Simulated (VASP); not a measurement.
Given:

```xyz
5
Lattice="5.2202 0.0000 0.0000 0.0000 5.2202 0.0000 0.0000 0.0000 5.2202" Properties=species:S:1:pos:R:3 pbc="T T T"
K      0.0000     2.6101     2.6101
K      2.6101     0.0000     2.6101
K      2.6101     2.6101     0.0000
Au     0.0000     0.0000     0.0000
O      2.6101     2.6101     2.6101
```

All values below come from LDA (Ceperley-Alder, Perdew-Zunger), VASP's LDA PAW potentials (set 64) (plane waves; VASP). Run with 400 eV cut-off, 5×5×5 Γ-centred mesh, Fermi-Dirac smearing of 0.020 eV, potentials K_sv Au O.

At this cut-off the stress carries a Pulay error, which pulls relaxed volumes low.

### Question
Predict the energy per atom (σ→0), pressure.

### Answer

The energy per atom (σ→0) is -3.432 eV/atom. The pressure is -24.9 kbar.

The structure comes from a computed database's K3AuO entry (Pm-3m); how it stands against other phases isn't given here. The cell was not relaxed at this level.
